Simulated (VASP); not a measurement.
# Ba: surface energy and work function by face, part 3 of 6

How do surface energy, work function and relaxation of Ba depend on the face?

VASP 6.6.1; PBEsol; plane waves and PAW (Ba_sv).

So far. Step 3 (The bulk reference, job self-consistent run, k-mesh …): The run ends at a pressure of 0.01 GPa. Step 4 (Surface relaxation, 7 atoms, face Ba(110)): The run ended after 4 ionic steps, 0.003 eV below its first step, once the forces on the free atoms met EDIFFG = -0.03.

### Step 5. Vacuum level and density of states, 7 atoms, face Ba(110)

A static run writes the electrostatic potential without exchange and correlation (LVHAR), which is flat in the vacuum and gives the level to count from. The dipole correction cancels the field that unlike faces would set up across the vacuum.

File INCAR:

```
SYSTEM = Ba
PREC = Normal
ENCUT = 320
EDIFF = 1E-06
NELM = 120
ISMEAR = 1
SIGMA = 0.15
LREAL = .FALSE.
ALGO = Fast
GGA = PS
NBANDS = 43
LORBIT = 11
LWAVE = .FALSE.
LCHARG = .TRUE.
KPAR = 4
IDIPOL = 3
LDIPOL = .TRUE.
DIPOL = 0.5 0.5 0.5
LVHAR = .TRUE.
LVACPOTAV = .TRUE.
NEDOS = 1500
```

File POSCAR:

```
Ba
1.0
    4.8939373562      0.0000000000      0.0000000000
    2.4469686781      3.4605362913      0.0000000000
    0.0000000000      0.0000000000     35.7632177476
Ba
7
Direct
    0.0000000000      0.0000000000      0.2102664543
    0.5000000000      0.0000000000      0.3057785273
    0.0000000000      0.0000000000      0.4033700264
    0.5000000000      0.0000000000      0.5000000000
    0.0000000000      0.0000000000      0.5966299736
    0.5000000000      0.0000000000      0.6942214727
    0.0000000000      0.0000000000      0.7897335457
```

File KPOINTS:

```
Automatic mesh
0
Gamma
9 9 1
0 0 0
```

The projector-augmented-wave data sets are Ba_sv (PBE family, release 64).

Launch:

```bash
$ mpirun -np 4 vasp_std
```

The log of the run:

```text
[... set-up lines as in an earlier step ...]
 entering main loop
       N       E                     dE             d eps       ncg     rms          rms(c)
DAV:   1     0.555127161215E+03    0.55513E+03   -0.22170E+04  2398   0.883E+02
DAV:   2     0.450808927932E+02   -0.51005E+03   -0.50476E+03  2916   0.239E+02
DAV:   3    -0.116829540673E+02   -0.56764E+02   -0.55975E+02  2969   0.800E+01
DAV:   4    -0.153905681776E+02   -0.37076E+01   -0.36716E+01  3492   0.179E+01
DAV:   5    -0.155159325147E+02   -0.12536E+00   -0.12460E+00  3284   0.307E+00    0.500E+00
RMM:   6    -0.179734357130E+02   -0.24575E+01   -0.13172E+01  2939   0.408E+00    0.593E+00
RMM:   7    -0.145160797144E+02    0.34574E+01   -0.14750E+00  2868   0.250E+00    0.278E+00
RMM:   8    -0.142221343601E+02    0.29395E+00   -0.98004E-01  2921   0.189E+00    0.120E+00
RMM:   9    -0.142142867696E+02    0.78476E-02   -0.93697E-01  3063   0.119E+00    0.410E-01
RMM:  10    -0.142370302327E+02   -0.22743E-01   -0.33763E-01  3112   0.625E-01    0.247E-01
RMM:  11    -0.142483863422E+02   -0.11356E-01   -0.14466E-01  3041   0.463E-01    0.202E-01
WARNING in EDDRMM: call to ZHEGV failed, returncode =   6  3     34
RMM:  12    -0.142581668602E+02   -0.97805E-02   -0.88158E-02  2949   0.263E-01    0.104E-01
RMM:  13    -0.142637991656E+02   -0.56323E-02   -0.47247E-02  2991   0.182E-01    0.597E-02
RMM:  14    -0.142667684881E+02   -0.29693E-02   -0.30220E-02  2873   0.139E-01    0.359E-02
RMM:  15    -0.142687103007E+02   -0.19418E-02   -0.16343E-02  2886   0.845E-02    0.299E-02
RMM:  16    -0.142695819951E+02   -0.87169E-03   -0.96764E-03  2887   0.836E-02    0.151E-02
RMM:  17    -0.142704650130E+02   -0.88302E-03   -0.64101E-03  2739   0.542E-02    0.159E-02
RMM:  18    -0.142711045169E+02   -0.63950E-03   -0.43043E-03  2710   0.400E-02    0.882E-03
RMM:  19    -0.142714957530E+02   -0.39124E-03   -0.28629E-03  2510   0.283E-02    0.826E-03
RMM:  20    -0.142717391744E+02   -0.24342E-03   -0.18511E-03  2390   0.202E-02    0.870E-03
RMM:  21    -0.142718660106E+02   -0.12684E-03   -0.11036E-03  2305   0.159E-02    0.787E-03
RMM:  22    -0.142719355196E+02   -0.69509E-04   -0.70696E-04  2359   0.135E-02    0.609E-03
RMM:  23    -0.142719671625E+02   -0.31643E-04   -0.37895E-04  2261   0.109E-02    0.372E-03
RMM:  24    -0.142719839001E+02   -0.16738E-04   -0.19007E-04  2071   0.877E-03    0.187E-03
RMM:  25    -0.142719857098E+02   -0.18097E-05   -0.34384E-05  2012   0.688E-03    0.461E-04
RMM:  26    -0.142719834171E+02    0.22927E-05    0.14164E-05  1655   0.505E-03    0.843E-04
RMM:  27    -0.142719730314E+02    0.10386E-04    0.95046E-05  1320   0.354E-03    0.123E-03
RMM:  28    -0.142719592667E+02    0.13765E-04    0.13115E-04  1216   0.295E-03    0.164E-03
WARNING in EDDRMM: call to ZHEGV failed, returncode =   6  3     33
RMM:  29    -0.142719422208E+02    0.17046E-04    0.16557E-04  1149   0.245E-03    0.198E-03
RMM:  30    -0.142719246975E+02    0.17523E-04    0.17263E-04  1113   0.215E-03    0.246E-03
WARNING in EDDRMM: call to ZHEGV failed, returncode =   6  3     38
RMM:  31    -0.142719057926E+02    0.18905E-04    0.18660E-04  1061   0.191E-03    0.274E-03
RMM:  32    -0.142718871545E+02    0.18638E-04    0.18364E-04  1120   0.182E-03    0.295E-03
RMM:  33    -0.142718688028E+02    0.18352E-04    0.18326E-04  1046   0.165E-03    0.317E-03
RMM:  34    -0.142718513779E+02    0.17425E-04    0.17387E-04  1048   0.153E-03    0.324E-03
RMM:  35    -0.142718349920E+02    0.16386E-04    0.16524E-04  1010   0.143E-03    0.343E-03
WARNING in EDDRMM: call to ZHEGV failed, returncode =   8  4     34
RMM:  36    -0.142718199575E+02    0.15034E-04    0.15183E-04   996   0.134E-03    0.355E-03
WARNING in EDDRMM: call to ZHEGV failed, returncode =   6  3     35
RMM:  37    -0.142718062702E+02    0.13687E-04    0.13967E-04   950   0.125E-03    0.371E-03
RMM:  38    -0.142717942966E+02    0.11974E-04    0.12559E-04   986   0.122E-03    0.401E-03
RMM:  39    -0.142717835076E+02    0.10789E-04    0.11124E-04   962   0.120E-03    0.422E-03
RMM:  40    -0.142717739295E+02    0.95781E-05    0.98716E-05   939   0.116E-03    0.439E-03
WARNING in EDDRMM: call to ZHEGV failed, returncode =   6  3     35
RMM:  41    -0.142717654106E+02    0.85190E-05    0.86666E-05   904   0.110E-03    0.448E-03
RMM:  42    -0.142717577060E+02    0.77046E-05    0.75269E-05   901   0.104E-03    0.441E-03
RMM:  43    -0.142717504790E+02    0.72270E-05    0.65894E-05  1116   0.119E-03    0.410E-03
RMM:  44    -0.142717441285E+02    0.63505E-05    0.56406E-05  1207   0.135E-03    0.371E-03
RMM:  45    -0.142717392358E+02    0.48927E-05    0.49228E-05   960   0.109E-03    0.372E-03
RMM:  46    -0.142717351083E+02    0.41275E-05    0.42184E-05   924   0.104E-03    0.376E-03
RMM:  47    -0.142717311091E+02    0.39991E-05    0.36457E-05  1025   0.115E-03    0.357E-03
RMM:  48    -0.142717277013E+02    0.34079E-05    0.31159E-05  1052   0.119E-03    0.341E-03
RMM:  49    -0.142717247123E+02    0.29890E-05    0.26724E-05  1132   0.126E-03    0.319E-03
RMM:  50    -0.142717220976E+02    0.26147E-05    0.22983E-05  1144   0.124E-03    0.293E-03
RMM:  51    -0.142717201834E+02    0.19141E-05    0.20356E-05   898   0.102E-03    0.297E-03
RMM:  52    -0.142717184729E+02    0.17106E-05    0.17539E-05   876   0.981E-04    0.298E-03
RMM:  53    -0.142717169661E+02    0.15068E-05    0.15456E-05   849   0.954E-04    0.298E-03
RMM:  54    -0.142717155917E+02    0.13744E-05    0.13465E-05   834   0.957E-04    0.296E-03
RMM:  55    -0.142717144825E+02    0.11092E-05    0.11863E-05   829   0.936E-04    0.300E-03
RMM:  56    -0.142717136614E+02    0.82116E-06    0.10433E-05   797   0.907E-04    0.312E-03
RMM:  57    -0.142717126559E+02    0.10054E-05    0.93343E-06   796   0.914E-04    0.305E-03
RMM:  58    -0.142717111058E+02    0.15502E-05    0.78754E-06  1158   0.131E-03    0.259E-03
RMM:  59    -0.142717102364E+02    0.86935E-06    0.72717E-06   986   0.117E-03
 -----------------------------------------------------------------------------
|                                                                             |
|           W    W    AA    RRRRR   N    N  II  N    N   GGGG   !!!           |
|           W    W   A  A   R    R  NN   N  II  NN   N  G    G  !!!           |
|           W    W  A    A  R    R  N N  N  II  N N  N  G       !!!           |
|           W WW W  AAAAAA  RRRRR   N  N N  II  N  N N  G  GGG   !            |
|           WW  WW  A    A  R   R   N   NN  II  N   NN  G    G                |
|           W    W  A    A  R    R  N    N  II  N    N   GGGG   !!!           |
|                                                                             |
|     Did not find any points to average over, which means that no vacuum     |
|     field-free region was found. Please increase the size of  your cell     |
|     in the dimension of the dipole correction to obtain accurate            |
|     workfunction values.                                                    |
|                                                                             |
 -----------------------------------------------------------------------------

   1 F= -.14271710E+02 E0= -.14273707E+02  d E =0.599032E-02
```

Run time: 2.9 min. Hardware: 4 MPI ranks of Intel Xeon Platinum 8488C (Sapphire Rapids), shared host; peak memory 1.7 GiB; 10 min of CPU time.

OUTCAR, selected parts (step 5):

```text
   NELECT =      70.0000    total number of electrons

 dipolmoment           0.000000      0.000000      0.000000 electrons x Angstroem

 E-fermi :   0.5014

 k-point     1 :       0.0000    0.0000    0.0000
  band No.  band energies     occupation
    ...
     31      -1.7165      2.00000
     32      -1.3252      2.00000
     33      -0.9246      2.00000
     34      -0.6293      2.00000
     35      -0.4825      2.00000
     36       1.1754     -0.00000
     37       1.2228     -0.00000
     38       1.3577     -0.00000
     39       1.6233     -0.00000
     40       1.6450     -0.00000
    ...

  Total       -0.4338403      0.2019972     -0.2264106     -0.0000000      0.0000000      0.0000000
  in kB       -1.1476305      0.5343397     -0.5989202     -0.0000000      0.0000000      0.0000000
  external PRESSURE =      -0.4040703 kB  Pullay stress =       0.0000000 kB

 POSITION                                       TOTAL-FORCE (eV/Angst)
 -----------------------------------------------------------------------------------
      0.00000      0.00000      7.51980        -0.000000      0.000000      0.014412
      2.44697      0.00000     10.93562         0.000000      0.000000     -0.003363
      0.00000      0.00000     14.42581         0.000000      0.000000     -0.014544
      2.44697      0.00000     17.88161         0.000000      0.000000      0.000000
      0.00000      0.00000     21.33741         0.000000      0.000000      0.014544
      2.44697      0.00000     24.82759        -0.000000      0.000000      0.003363
      0.00000      0.00000     28.24341        -0.000000      0.000000     -0.014412
 -----------------------------------------------------------------------------------
    total drift:                               -0.000000      0.000000      0.000000

  FREE ENERGIE OF THE ION-ELECTRON SYSTEM (eV)
  ---------------------------------------------------
  free  energy   TOTEN  =       -14.2717102364 eV

  energy  without entropy=      -14.2777005569  energy(sigma->0) =      -14.27370701

 vacuum level on the upper side and lower side of the slab         2.930         2.930

[... 7 parts as in an earlier step ...]

[... 10 further parts left out ...]
```

This step gave:

```
electronic cycles                          : 59
Fermi energy                               : 0.5014 eV
dipole moment                              : 0, 0, 0 e·Å
vacuum levels                              : 2.93, 2.93 eV
work functions of the upper and lower face : 2.429, 2.429 eV
```

Zero at the Fermi level. Table of planar average of the electrostatic potential by height:

```
height (Å)  planar average of the electrostatic potential (eV)
         0                                                2.43
         1                                                2.43
         2                                                2.43
         3                                                2.43
         4                                                2.38
         5                                                2.10
         6                                               0.689
         7                                               -4.03
         8                                               -3.91
         9                                                1.08
        10                                               -1.16
        11                                               -5.21
        12                                              -0.520
        13                                               0.982
        14                                               -4.13
        15                                               -3.33
        16                                                1.29
        17                                               -1.51
        18                                               -5.18
        19                                              -0.227
        20                                               0.732
        21                                               -4.52
        22                                               -2.85
        23                                                1.38
        24                                               -1.84
        25                                               -5.02
        26                                              0.0657
        27                                               0.304
        28                                               -4.96
        29                                               -2.80
        30                                                1.24
        31                                                2.21
        32                                                2.40
        33                                                2.43
        34                                                2.43
        35                                                2.43
```

Density of states in the PAW spheres, an atom over height of the layer and energy from the Fermi level.

Ten even steps from '_' (0.000 states/eV) to '@' (0.599 states/eV), each cell a mean:
```
@@%%@@%%@@%%@@
**++++**++++**
##%%%%%%%%%%##
==++++==++++==
..............
______________
______________
______________
______________
______________
______________
______________
______________
______________
______________
______________
______________
______________
______________
______________
______________
______________
```
Columns: height of the layer (Å) from 7.5 to 28.2; rows upwards: energy from the Fermi level (eV) from -7.9 to 0.5.

Valence density in the ca plane at fractional y = 0.000, with atoms of Ba within 0.2 Å of it. It is the smooth field of the valence electrons, not physical close to the nuclei.

Values in e/Å³, 7 rows by 16 columns, each cell a mean:
```
0.1 0.0 0.1 0.9 1.2 0.3 0.0 0.1 0.0 0.1 0.9 1.1 0.3 0.0 0.0 0.0
0.3 0.2 0.0 0.3 0.5 0.1 0.1 0.3 0.2 0.1 0.3 0.4 0.1 0.0 0.0 0.0
1.1 0.8 0.1 0.1 0.1 0.0 0.3 1.1 0.8 0.1 0.1 0.1 0.0 0.0 0.0 0.0
1.0 1.0 0.1 0.0 0.0 0.0 0.4 1.0 1.0 0.1 0.0 0.0 0.0 0.0 0.0 0.0
0.9 0.6 0.1 0.1 0.1 0.0 0.2 1.0 0.6 0.1 0.1 0.1 0.0 0.0 0.0 0.0
0.1 0.1 0.1 0.4 0.7 0.1 0.1 0.1 0.1 0.1 0.5 0.7 0.1 0.0 0.0 0.0
0.0 0.0 0.1 1.0 1.1 0.4 0.0 0.0 0.0 0.1 1.0 1.1 0.3 0.0 0.0 0.0
```
Columns run along c (16.0 Å, from fractional 0.48 to 0.93 of the cell), rows up along a (4.9 Å). Atoms in or near the plane, at fractional coordinates: Ba at (0.50, 0.50), Ba at (0.60, 0.00), Ba at (0.69, 0.50), Ba at (0.79, 0.00).

The map of layer states is cut here 0.5 eV above the Fermi level, so it leaves out the states above that.

The vacuum level lies 2.43 eV above the Fermi level at the upper face; both faces agree, as the slab has next to no dipole.

The program warns that it found no field-free vacuum at its default tolerance, so these levels carry more doubt.

On this mesh the fine structure of the density of states is sampling noise, and high empty states may be cut by the number of bands.

(Continued in part 4 of 6.)

[Lines on the potential files, build, host, timing and source positions are cut from VASP's logs without a mark.]

[Logs are printed without paths, hosts, clocks, repeated set-up lines and the standing remarks that a program may print on its own settings, such as how far it seeks lower states.]

[Hosts, paths, dates, database ids (printed as entryN), source tags and the programs' standing remarks are cut or masked in the printed files.]

[Runs that stopped without an error message from VASP are left out.]

[In band tables of VASP the shares of atoms and orbitals are scaled to a sum of 1 inside the atoms' spheres.]
